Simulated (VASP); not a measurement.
OSZICAR of a VASP run on a graphene sheet on a four-layer Ti slab (12 Ti and 8 C atoms):

### OSZICAR
```
       N       E                     dE             d eps       ncg     rms          rms(c)
DAV:   1    -0.162479582604E+03   -0.16248E+03   -0.18770E-02  1238   0.554E-01    0.732E-01
DAV:   2    -0.167367166260E+03   -0.48876E+01   -0.51809E+00  1211   0.129E+01    0.133E+01
DAV:   3    -0.162422976272E+03    0.49442E+01   -0.60788E+00  1198   0.110E+01    0.720E-01
DAV:   4    -0.162466685082E+03   -0.43709E-01   -0.55124E-01  1044   0.204E+00    0.259E-01
DAV:   5    -0.162469130105E+03   -0.24450E-02   -0.36814E-02  1044   0.719E-01    0.236E-01
DAV:   6    -0.162468317911E+03    0.81219E-03   -0.63904E-03  1081   0.302E-01    0.115E-01
DAV:   7    -0.162468109710E+03    0.20820E-03   -0.83839E-04  1140   0.103E-01    0.679E-02
DAV:   8    -0.162468121229E+03   -0.11520E-04   -0.10606E-04  1004   0.380E-02    0.630E-02
DAV:   9    -0.162468119525E+03    0.17047E-05   -0.82786E-05  1180   0.322E-02    0.511E-02
DAV:  10    -0.162468087095E+03    0.32430E-04   -0.68208E-05  1020   0.412E-02    0.358E-02
DAV:  11    -0.162468074513E+03    0.12581E-04   -0.53339E-05  1004   0.286E-02    0.149E-02
DAV:  12    -0.162468073742E+03    0.77154E-06   -0.17541E-05  1020   0.163E-02    0.127E-02
DAV:  13    -0.162468072282E+03    0.14600E-05   -0.37827E-06   764   0.813E-03    0.592E-03
DAV:  14    -0.162468072376E+03   -0.94545E-07   -0.24119E-06   739   0.515E-03
   1 F= -.16983096E+03 E0= -.16983198E+03  d E =0.305839E-02
```

Task: Which electronic solver shows in the log?

Result: It is blocked Davidson (ALGO = Normal, or the opening steps of other solvers). The INCAR had ALGO = Normal.

Task: Can the final energy be trusted as converged?

Result: The calculation finished and met its thresholds. It stopped with EDIFF = 1E-6, NELM = 100 (PBE GGA with D3 dispersion (Becke-Johnson damping), plane waves, VASP's PBE PAW potentials (set 64)). This holds for the electronic energy at fixed atoms only: it is a single-point run, and forces of up to 1.3 eV/Å show that the geometry is not relaxed.

The cell is a stack of two materials on one in-plane lattice.
